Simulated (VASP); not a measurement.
Method: r2SCAN meta-GGA, VASP's PBE PAW potentials (set 64) (plane waves; VASP).

VASP input:

INCAR:
```
LMIXTAU=T
METAGGA=R2SCAN
ENCUT=400   ! plane-wave cut-off (eV)
LREAL=F   ! projection in real space or not
IBRION=1
SIGMA=0.1   ! width (eV)
EDIFF=1E-8   ! SCF stop (eV)
NSW=30   ! most ionic steps
LCHARG=F
SYSTEM=FeCo
ALGO=Normal   ! blocked Davidson
LWAVE=F
LORBIT=10
NELM=100   ! most electronic steps
ISIF=2
PREC=Accurate
ISPIN=2
LMAXMIX=4   ! l cut-off of mixed one-centre charges
LASPH=T   ! aspherical one-centre terms
ISMEAR=1   ! Methfessel-Paxton
EDIFFG=-0.001   ! ionic stop
```

**KPOINTS**
```
K-points
0
Gamma
  12 12 12
0 0 0
```

**POSCAR**
```
FeCo
1
    2.8329298539     0.0000000000    -0.0000000000
    0.0000000000     2.8329298539     0.0000000000
    0.0000000000     0.0000000000     2.8329298539
Fe Co
1 1
Direct
  0.0000000000   0.0000000000   0.0000000000
  0.5000000000   0.5000000000   0.5000000000
```

POTCAR, in this order: Fe Co (PBE.64 set). Program: vasp_std. The INCAR's line for the spin-polarised start is left out here.

What will the output report for the number of irreducible k-points (NKPTS), largest plane-wave count, number of space-group operations, FFT grid (NGX, NGY, NGZ)?

```
Property                                       Value
--------------------------------------  ------------
number of irreducible k-points (NKPTS)            84
largest plane-wave count                         437
number of space-group operations                  48
FFT grid (NGX, NGY, NGZ)                18 × 18 × 18
```

The structure comes from a computed database's FeCo entry (Pm-3m); how it stands against other phases isn't given here. It was relaxed first. The start is the result of an earlier pass.
